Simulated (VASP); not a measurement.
A convergence study with VASP on PdIn (CsCl type): a few settings are varied, all else stays as given below, so the limit is that of these other settings. The cell's lengths are 1 % over those of the tabulated start and one atom is moved, so it is off equilibrium.

```yaml
crystal:
  lattice:
    - [3.28250, 0.00000, 0.00000]
    - [0.00000, 3.28250, 0.00000]
    - [0.00000, 0.00000, 3.28250]
  atoms:
    - { symbol: In, position: [0.50000, 0.50000, 0.50000] }
    - { symbol: Pd, position: [0.01846, 0.00000, 0.00000] }
```

Calculation: PBE GGA, VASP's PBE PAW potentials (set 64) (plane waves; VASP 6.6.1). The last row used: 550 eV cut-off, 9×9×9 Γ-centred mesh, first-order Methfessel-Paxton smearing of 0.10 eV, potentials In_d Pd.

```json
[
 {"setting": "ALGO = Normal, EDIFF = 1E-2", "E (eV/atom)": "-4.3622", "pressure (GPa)": "8.53", "largest force (eV/Å)": "0.247", "electronic steps": "8"},
 {"setting": "ALGO = Normal, EDIFF = 1E-3", "E (eV/atom)": "-4.3619", "pressure (GPa)": "2.82", "largest force (eV/Å)": "0.250", "electronic steps": "9"},
 {"setting": "ALGO = Normal, EDIFF = 1E-4", "E (eV/atom)": "-4.3619", "pressure (GPa)": "2.87", "largest force (eV/Å)": "0.244", "electronic steps": "10"},
 {"setting": "ALGO = Normal, EDIFF = 1E-5", "E (eV/atom)": "-4.3619", "pressure (GPa)": "2.84", "largest force (eV/Å)": "0.243", "electronic steps": "10"},
 {"setting": "ALGO = Normal, EDIFF = 1E-6", "E (eV/atom)": "-4.3619", "pressure (GPa)": "2.63", "largest force (eV/Å)": "0.243", "electronic steps": "12"},
 {"setting": "ALGO = Normal, EDIFF = 1E-7", "E (eV/atom)": "-4.3619", "pressure (GPa)": "2.63", "largest force (eV/Å)": "0.243", "electronic steps": "13"},
 {"setting": "ALGO = Normal, EDIFF = 1E-8", "E (eV/atom)": "-4.3619", "pressure (GPa)": "2.64", "largest force (eV/Å)": "0.243", "electronic steps": "15"},
 {"setting": "ALGO = Normal, EDIFF = 1E-9", "E (eV/atom)": "-4.3619", "pressure (GPa)": "2.64", "largest force (eV/Å)": "0.243", "electronic steps": "18"},
 {"setting": "ALGO = Fast, EDIFF = 1E-2", "E (eV/atom)": "-4.3622", "pressure (GPa)": "7.42", "largest force (eV/Å)": "0.250", "electronic steps": "8"},
 {"setting": "ALGO = Fast, EDIFF = 1E-3", "E (eV/atom)": "-4.3619", "pressure (GPa)": "3.06", "largest force (eV/Å)": "0.252", "electronic steps": "9"},
 {"setting": "ALGO = Fast, EDIFF = 1E-4", "E (eV/atom)": "-4.3619", "pressure (GPa)": "2.46", "largest force (eV/Å)": "0.248", "electronic steps": "11"},
 {"setting": "ALGO = Fast, EDIFF = 1E-5", "E (eV/atom)": "-4.3619", "pressure (GPa)": "2.57", "largest force (eV/Å)": "0.246", "electronic steps": "12"},
 {"setting": "ALGO = Fast, EDIFF = 1E-6", "E (eV/atom)": "-4.3619", "pressure (GPa)": "2.72", "largest force (eV/Å)": "0.244", "electronic steps": "14"},
 {"setting": "ALGO = Fast, EDIFF = 1E-7", "E (eV/atom)": "-4.3619", "pressure (GPa)": "2.75", "largest force (eV/Å)": "0.243", "electronic steps": "16"},
 {"setting": "ALGO = Fast, EDIFF = 1E-8", "E (eV/atom)": "-4.3619", "pressure (GPa)": "2.70", "largest force (eV/Å)": "0.243", "electronic steps": "20"},
 {"setting": "ALGO = Fast, EDIFF = 1E-9", "E (eV/atom)": "-4.3619", "pressure (GPa)": "2.64", "largest force (eV/Å)": "0.243", "electronic steps": "30"},
 {"setting": "ALGO = All, EDIFF = 1E-2", "E (eV/atom)": "-4.3604", "pressure (GPa)": "4.81", "largest force (eV/Å)": "0.292", "electronic steps": "9"},
 {"setting": "ALGO = All, EDIFF = 1E-3", "E (eV/atom)": "-4.3618", "pressure (GPa)": "2.16", "largest force (eV/Å)": "0.252", "electronic steps": "11"},
 {"setting": "ALGO = All, EDIFF = 1E-4", "E (eV/atom)": "-4.3619", "pressure (GPa)": "2.78", "largest force (eV/Å)": "0.246", "electronic steps": "13"},
 {"setting": "ALGO = All, EDIFF = 1E-5", "E (eV/atom)": "-4.3619", "pressure (GPa)": "2.59", "largest force (eV/Å)": "0.245", "electronic steps": "14"},
 {"setting": "ALGO = All, EDIFF = 1E-6", "E (eV/atom)": "-4.3619", "pressure (GPa)": "2.65", "largest force (eV/Å)": "0.242", "electronic steps": "18"},
 {"setting": "ALGO = All, EDIFF = 1E-7", "E (eV/atom)": "-4.3619", "pressure (GPa)": "2.64", "largest force (eV/Å)": "0.243", "electronic steps": "21"},
 {"setting": "ALGO = All, EDIFF = 1E-8", "E (eV/atom)": "-4.3619", "pressure (GPa)": "2.64", "largest force (eV/Å)": "0.243", "electronic steps": "22"},
 {"setting": "ALGO = All, EDIFF = 1E-9", "E (eV/atom)": "-4.3619", "pressure (GPa)": "2.64", "largest force (eV/Å)": "0.243", "electronic steps": "26"}
]
```

Left out are rungs that failed or repeat a setting and relaxations that didn't move; long series are thinned to 24 rows.

The compound is PdIn in the CsCl type structure. The cell was not relaxed at this level, it is distorted from the ideal structure. The electron count is odd and the run is not spin-polarised, which forces a metal.
